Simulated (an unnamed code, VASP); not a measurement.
# VInS3: VASP beside the unnamed code, part 2 of 2

Aim: how closely do two programs agree when they are given the same cell, functional and k mesh? The cell is generated by rule, not measured, and may not be a known phase. The cell is taken from a series of runs on this material, whose earlier steps may have relaxed, scaled, displaced or heated it; both programs get it as it stands.

VASP 6.6.1 and the unnamed code.

So far: Starting point; VASP: relaxation of cell and atoms, PBEsol.

The structure was built from a prototype and need not be the compound's stable phase.

### 3. The unnamed code: relaxation of cell and atoms, PBEsol

Level of this step: the unnamed code beside VASP: Kohn-Sham DFT, plane waves, PBEsol (unnamed code).

The unnamed code runs on its PAW soft_1 files.

The same cell, functional, mesh and smearing now go to the unnamed code, which takes its cutoff from its data sets.

input.yaml

```yaml
crystal:
  lattice:
    - [4.5791567302, 4.5791567302, 0.0]
    - [4.5791567302, 0.0, 4.5791567302]
    - [4.5791567302, 0.0, -4.5791567302]
  atoms:
    - { symbol: In, position: [0.0, 0.0, 0.0] }
    - { symbol: In, position: [0.0, 0.5, 0.5] }
    - { symbol: V, position: [0.5, 0.25, 0.75] }
    - { symbol: V, position: [0.5, 0.75, 0.25] }
    - { symbol: S, position: [0.5, 0.0, 0.0] }
    - { symbol: S, position: [0.5, 0.5, 0.5] }
    - { symbol: S, position: [-0.0087352328, 0.5043676164, 0.0043676164] }
    - { symbol: S, position: [0.0087352328, -0.0043676164, 0.4956323836] }
    - { symbol: S, position: [0.5, 0.0043676164, 0.5043676164] }
    - { symbol: S, position: [0.5, 0.4956323836, -0.0043676164] }
kpoints:
  mp_grid: { grid: [8, 8, 8] }
hamiltonian:
  xc: pbesol
  pseudopotentials: { kind: paw, paw: { folder: soft_1 }, xc_functional: pbe }
scf:
  occupations: { method: methfessel_paxton, width: 0.2 }
output:
  forces: true
  stress: true
  eigenvalues: true
relax:
  adjacent_minimum: "off"
  f_tol: 0.002
  max_steps: 120
  cell: { stress_tol: 0.03 }
```

Command:

```bash
dft run input.yaml --threads 4 --pin off --max-ram 16384MiB --backend cpu --events-out ev --progress --plain --runs-dir out
```

Numbers of over 12 decimals in the logs are rounded to 6 here.

The program printed:

```text
Engine: dft, aarch64-unknown-linux-gnu
Pseudopotentials: kind: paw
Pseudopotential: In, paw, valence charge 13, recommended cutoff 420 eV (normal), soft_1/In.paw
Pseudopotential: V, paw, valence charge 13, recommended cutoff 420 eV (normal), soft_1/V.paw
Pseudopotential: S, paw, valence charge 6, recommended cutoff 420 eV (normal), soft_1/S.paw
Functional definition: PBEsol
  exchange = pbesol_x
  correlation = pbesol_c
Crystal: 10 atoms, lattice volume = 192.038 Å³
Basis set: ecut = 420 eV, 3719 PW (Γ), exchange–correlation on 90×90×90 points (8 copies of the dense FFT grid, shifted against one another)
Bands: 54, of which v1, the nominal top of the filled ones, is band 44 counted from 1 (43 counted from 0)
Symmetry: 16 space group operations
Space group: I4/mcm (ITA 140), of the structure as read, at distance tolerance 5.8e-5 Å
k-points: 59 of 512
Non-local potential: In, projectors of the file, l = 0: 2, l = 1: 2, l = 2: 2, l = 3: 1
Non-local potential: V, projectors of the file, l = 0: 3, l = 1: 2, l = 2: 3, l = 3: 1
Non-local potential: S, projectors of the file, l = 0: 2, l = 1: 2, l = 2: 1
PAW form: soft (Blöchl's): semilocal exchange-correlation on the pseudo side does not see the compensation charge
PAW frozen core: In, regenerated for the run's functional, and the local potential with it (the file was generated under x = pbe(κ = 0.804, μ = 0.219515), c = pbe(β = 0.066725))
PAW frozen core: V, regenerated for the run's functional, and the local potential with it (the file was generated under x = pbe(κ = 0.804, μ = 0.219515), c = pbe(β = 0.066725))
PAW frozen core: S, regenerated for the run's functional, and the local potential with it (the file was generated under x = pbe(κ = 0.804, μ = 0.219515), c = pbe(β = 0.066725))
PAW one-centre angular grid: In, 590 points (default); XC on 64 Gauss nodes
PAW one-centre angular grid: V, 590 points (default); XC on 64 Gauss nodes
PAW one-centre angular grid: S, 110 points (default); XC on 64 Gauss nodes
Initial density: superposition of atomic densities (chi_scale 0.1, normalization cell, long waves kept (reshape's long-wave potential 0.00 eV rms))
Initial wavefunctions: pseudopotential atomic-orbital guess
Functional: x = pbesol(κ = 0.804, μ = 0.123457), c = pbesol(β = 0.046)
SCF iter   1: F=—  HF=-22137.936976 eV  |F-HF|=—  |Δ(HF+E_count)|=         —  Δρ=1.11e-1  dr2=4.39e1  ethr=3.10e-3  ⟨swp⟩=6.4  Hψ=12695  notcnv=0
preconditioner: auto → Kerker (q_TF=auto, 2.396 Å⁻¹)  [metal: Δε(μ)=0.013 eV  Ē_g=8.641 eV  σ=0.200 eV  W_gap=0.06  n_scr=58 (ndim 8)  ℏωp=22.7 eV  f_vac=0.000  D(μ)=11.58/eV (n_scr^D=112)]
SCF iter   2: F=—  HF=-22135.962094 eV  |F-HF|=—  |Δ(HF+E_count)|=    1.97e0  S|Δr|=    0.00e0  Δρ=5.69e-2  dr2=1.29e1  ethr=3.10e-3  ⟨swp⟩=2.0  Hψ=4041  notcnv=0  defer=12
SCF iter   3: F=—  HF=-22134.982732 eV  |F-HF|=—  |Δ(HF+E_count)|=   9.79e-1  S|Δr|=    0.00e0  Δρ=9.54e-3  dr2=3.54e-1  ethr=3.10e-3  ⟨swp⟩=2.6  Hψ=5513  notcnv=0  defer=9
SCF iter   4: F=—  HF=-22134.961294 eV  |F-HF|=—  |Δ(HF+E_count)|=   2.14e-2  S|Δr|=    0.00e0  Δρ=2.33e-3  dr2=1.02e-2  ethr=4.03e-4  ⟨swp⟩=1.3  Hψ=3648  notcnv=0  defer=11
SCF iter   5: F=—  HF=-22134.961249 eV  |F-HF|=—  |Δ(HF+E_count)|=   4.49e-5  S|Δr|=    0.00e0  Δρ=9.05e-4  dr2=2.10e-3  ethr=1.16e-5  ⟨swp⟩=2.1  Hψ=4497  notcnv=0  defer=11
SCF iter   6: F=—  HF=-22134.961134 eV  |F-HF|=—  |Δ(HF+E_count)|=   1.15e-4  S|Δr|=    0.00e0  Δρ=1.87e-4  dr2=7.86e-5  ethr=2.39e-6  ⟨swp⟩=2.2  Hψ=4221  notcnv=0  defer=11
SCF iter   7: F=—  HF=-22134.961213 eV  |F-HF|=—  |Δ(HF+E_count)|=   7.91e-5  S|Δr|=    0.00e0  Δρ=4.55e-5  dr2=5.06e-6  ethr=8.93e-8  ⟨swp⟩=2.1  Hψ=4867  notcnv=0  defer=11
SCF iter   8: F=—  HF=-22134.961213 eV  |F-HF|=—  |Δ(HF+E_count)|=   4.29e-7  S|Δr|=    0.00e0  Δρ=1.16e-5  dr2=3.55e-7  ethr=5.75e-9  ⟨swp⟩=2.7  Hψ=5725  notcnv=0  defer=11
SCF iter   9: F=-22134.961213 eV  HF=-22134.961213 eV  |F-HF|=1.14e-9  |Δ(HF+E_count)|=   1.68e-8  S|Δr|=    0.00e0  Δρ=1.67e-6  dr2=3.29e-9  ethr=1.14e-10  ⟨swp⟩=8.6  Hψ=12928  notcnv=0
SCF 1 converged in 9 iterations: F = -22134.961213 eV  dr2 = 3.29e-9
  greatest PAW one-centre occupation: 1.000 electrons in one spin orbital (limit 2), on the V atom at site 3 (counted from 0), in its partial waves of l = 0
relax step   1: F+E_penalty+E_count = -22134.96121297 eV  Δ(F+E_penalty+E_count) = +0.000e0 eV  max|allowed force component| = 3.168e-2 eV/Å  Δτ_max = 0.0000 Å  P = +0.159 GPa  Ω = 192.038 Å³  (9 SCF iters, dr2 threshold 1.00e-7 eV, accepted)
[...]
relax step   4: F+E_penalty+E_count = -22134.96177856 eV  Δ(F+E_penalty+E_count) = -2.725e-4 eV  max|allowed force component| = 4.954e-4 eV/Å  Δτ_max = 0.0063 Å  P = -0.011 GPa  Ω = 192.252 Å³  energy of the carried Pulay correction = -7.661e-5 eV  (6 SCF iters, dr2 threshold 1.60e-8 eV, accepted)
[...]
relax step   5: F+E_penalty+E_count = -22134.96184141 eV  Δ(F+E_penalty+E_count) = -6.285e-5 eV  max|allowed force component| = 5.096e-4 eV/Å  Δτ_max = 0.0000 Å  P = -0.011 GPa  Ω = 192.252 Å³  stress off target by 1.88e-2 GPa  SCF on the basis re-selected at this cell (its energy is not comparable with the rows above)  (7 SCF iters)
basis re-selected at this cell: Δ(F+E_penalty+E_count) = -6.285e-5 eV, ΔP = +0.000 GPa vs the last step (what re-selecting the basis moved, of the pressure what is left beyond the Pulay correction that the steps carried, after the strain that the cell walked since its last selection, with what the two solves' SCF thresholds leave and, on support functions, any second-order correction that the steps lacked; it is no m [...]
SCF converged after 7 iterations
Stability not checked: this state was not tested for a lower state beside it, because cold or Methfessel-Paxton smearing, or corrected tetrahedra, fill the levels in a way that the test cannot read (fill_not_monotonic; see scf.lower_state_search)
Free energy (F): -22134.961841 eV
Harris-Foulkes:  -22134.961841 eV  (|F-HF|=1.46e-11)
Internal energy: -22134.973445 eV  (E = F + TS)
E sigma→0 (E₀):  -22134.964742 eV
Entropy (-TS):   0.011603 eV (1.160 meV/atom)
Fermi energy:    8.754092 eV
--- Per-component energies (eV) ---
  E_band       = -501.518001
  E_kinetic    = 1654.390534
  E_local      = -5876.643351  (includes V_loc(G=0)·N_el)
  E_nonlocal   = 1028.424897
  E_hartree    = 2338.887279
  E_xc         = -1041.889313
  E_vxc        = -966.750800  (∫ρ·V_xc dr)
  E_paw        = -14016.540627  (= ΣΔE_a)
  E_vpaw       = -1018.716259  (= ΣTr[D̂ρ^β])
  E_aug_tail   = 0.002232  (compensation charges beyond the density's cutoff)
  E_ewald      = -6222.747958
  E_core_change = 1.142862  (= ΣΔE_core)
  E_smearing   = 0.011603  (= −TS)
  E_closure    = 0.000000  (closes the sum)
  Σ components = -22134.961841   (vs F -22134.961841, Δ=0.00e0)
--- Forces (eV/Å), atoms counted from 1 ---
  atom   1  In     0.00000000     0.00000000     0.00000000
  atom   2  In     0.00000000     0.00000000     0.00000000
  atom   3  V     -0.00000000    -0.00000000     0.00000000
  atom   4  V      0.00000000     0.00000000     0.00000000
  atom   5  S      0.00000000     0.00000000     0.00000000
  atom   6  S      0.00000000     0.00000000     0.00000000
  atom   7  S      0.00000000     0.00050963     0.00000000
  atom   8  S      0.00000000    -0.00050963     0.00000000
  atom   9  S     -0.00050963     0.00000000     0.00000000
  atom  10  S      0.00050963    -0.00000000     0.00000000
  max |Σ_I F_I| component: 1.52e-18 eV/Å
--- Stress (GPa, compression-positive) ---
       -0.006395       0.000000       0.000000
        0.000000      -0.006395       0.000000
        0.000000       0.000000      -0.018764
  P = ⅓ Tr σ = -0.0105 GPa (-0.105 kbar)
--- Band table (eV; the first three rows and the last of 59) ---
  k-point 0: bands = [... 40 lower, 7.8109, 8.1222, 8.1222, 8.1264, 9.0606, 9.0606, 9.0682, 9.2794, ... 6 higher]
  k-point 1: bands = [... 40 lower, 7.8534, 8.2314, 8.2421, 8.4343, 8.9235, 8.9318, 8.9803, 9.5423, ... 6 higher]
  k-point 2: bands = [... 40 lower, 7.6414, 8.5067, 8.5256, 8.6267, 8.6694, 8.7834, 8.9475, 9.4426, ... 6 higher]
  k-point 58: bands = [... 40 lower, 7.8076, 7.8076, 8.5281, 8.5281, 9.3186, 9.3186, 9.8340, 9.8340, ... 6 higher]
--- Relaxed structure (4 steps of the walk, 4 accepted, 1 SCFs on fresh bases) ---
  F+E_penalty+E_count = -22134.96184141 eV   max|allowed force component| = 5.096e-4 eV/Å   (the final SCF, on the basis selected at the relaxed cell)
  cell:  # Å, volume = 192.2521 Å³
    - [4.580358, 4.580358, 0.0]
    - [4.580358, 0, 4.581865]
    - [4.580358, 0, -4.581865]
  atoms:
    - { symbol: In, position: [0, 0, 0] }
    - { symbol: In, position: [0, 0.5, 0.5] }
    - { symbol: V, position: [0.5, 0.250000, 0.750000] }
    - { symbol: V, position: [0.5, 0.75, 0.250000] }
    - { symbol: S, position: [0.5, 0, 0] }
    - { symbol: S, position: [0.5, 0.500000, 0.500000] }
    - { symbol: S, position: [-0.00669389, 0.503347, 0.00334695] }
    - { symbol: S, position: [0.00669389, -0.00334695, 0.496653] }
    - { symbol: S, position: [0.5, 0.00334695, 0.503347] }
    - { symbol: S, position: [0.5, 0.496653, -0.00334695] }
```

Elapsed: 51 s, on 4 threads of Arm Neoverse V1, shared host; peak memory 0.89 GiB.

In the SCF lines HF is the Harris–Foulkes energy and dr2 the Hartree energy of the density residual, in eV; the loop may stop once dr2 is under the threshold and the program's other checks hold. Hψ counts applications of the Hamiltonian.

### 4. Differences

Known differences besides the potentials themselves: the cutoff is 420 eV in the unnamed code and 500 eV in VASP; the unnamed code makes its cores anew for this functional, VASP keeps those of its PBE data sets; the unnamed code adds a Pulay correction to the stress that steers its cell, VASP none. Total energies have different zeros and are not compared.

Both answers:

| quantity | unnamed code | VASP | difference |
| --- | --- | --- | --- |
| volume (Å³) | 192.25 | 192.12 | +0.07 % |
| edge a after relaxation, in the typed setting (Å) | 6.478 | 6.476 | +0.02 % |

### 5. What came out

```json
{"difference in volume (relaxation of cell and atoms, PBEsol)": "0.070 %"}
```

What this shows: The difference in volume is 0.070 % (relaxation of cell and atoms, PBEsol), within the 1.2 % picked in this series as the mark of a large difference, as far as the stopping tolerances let one tell. Such differences can come from data sets, numerical settings and the points named under the comparisons, not from the functional's error against experiment.

[Lines on the potential files, build, host, timing and source positions are cut from VASP's logs without a mark.]

[Logs are printed without paths, hosts, clocks, repeated set-up lines and the standing remarks that a program may print on its own settings, such as how far it seeks lower states.]

[Hosts, paths, dates, database ids (printed as entryN), source tags and the programs' standing remarks are cut or masked in the printed files.]

[VASP runs that did not converge can be left out without a line of their own.]
